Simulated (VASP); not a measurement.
```
Os
1.0
    1.35923    -2.30928     0.00000
    1.35923     2.30928     0.00000
    0.00000     0.00000     4.44332
Os
2
Direct
  0.33333   0.66667   0.25000
  0.67470   0.34136   0.75000
```

The base run (VASP): PBE GGA, plane waves, VASP's PBE PAW potentials (set 64). Settings: 400 eV cut-off, 14×14×8 Γ-centred mesh, first-order Methfessel-Paxton smearing of 0.10 eV, potentials Os.

One setting is varied; ΔE counts from the base run. The base run took about 50 core-seconds. Times come from single runs on busy shared machines, so they are rough: good to a factor of about 2.

Pressures at a finite cut-off, here 400 eV, hold a Pulay part, which wasn't tested here.

```tsv
setting	cost over the base run	electronic steps	ΔE (meV/atom)	pressure (GPa)
PREC = Low	about 1/2	12	-0.1	10.20
PREC = Normal	about 1/2	12	0.0	10.19
LASPH = .FALSE.	within a factor of 2	12	0.0	10.19
PREC = Single	within a factor of 2	12	0.0	10.20
ADDGRID = .TRUE.	within a factor of 2	12	0.0	10.19
base run	reference	12	0.0	10.19
LREAL = Auto	within a factor of 2	12	0.3	10.19
```

Left out are runs that failed, have no time on record or changed the cell.

The compound is Os in the hcp structure. The cell was not relaxed at this level, it is distorted from the ideal structure.
